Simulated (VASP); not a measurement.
OSZICAR of a VASP run on Yb (fcc):

**OSZICAR**
```
       N       E                     dE             d eps       ncg     rms          rms(c)
DAV:   1     0.322987892167E+01    0.32299E+01   -0.44754E+03   480   0.867E+02
DAV:   2    -0.142902880940E+01   -0.46589E+01   -0.46567E+01   568   0.527E+01
DAV:   3    -0.146155880785E+01   -0.32530E-01   -0.32527E-01   688   0.501E+00
DAV:   4    -0.146162544612E+01   -0.66638E-04   -0.66638E-04   624   0.173E-01
DAV:   5    -0.146162547794E+01   -0.31813E-07   -0.31765E-07   640   0.444E-03    0.773E+00
DAV:   6    -0.147008978951E+01   -0.84643E-02   -0.11145E-03   584   0.314E-01    0.463E+00
DAV:   7    -0.147490502940E+01   -0.48152E-02   -0.23939E-03   552   0.487E-01    0.515E-02
DAV:   8    -0.147491136895E+01   -0.63396E-05   -0.54740E-05   512   0.737E-02    0.155E-02
DAV:   9    -0.147491335965E+01   -0.19907E-05   -0.60519E-06   632   0.252E-02    0.342E-03
DAV:  10    -0.147491242767E+01    0.93198E-06   -0.23515E-06   464   0.122E-02
   1 F= -.14749124E+01 E0= -.14743477E+01  d E =-.147491E+01
```

Problem. Which electronic solver shows in the log?

Solution. It is blocked Davidson (ALGO = Normal, or the opening steps of other solvers). The INCAR had ALGO = Normal.

Problem. Can the final energy be trusted as converged?

Solution. The run converged. It stopped with EDIFF = 1E-6, NELM = 100, NSW = 60 and EDIFFG = -0.01 after 1 ionic step (PBE GGA, plane waves, VASP's PBE PAW potentials (set 64)). The 4f electrons are frozen in the core of the lanthanide potential, so the 4f levels are missing from the bands. In divalent Yb metal this shell is filled and carries no moment.

The compound is Yb in the fcc structure. It was relaxed first. The start is the result of an earlier pass.
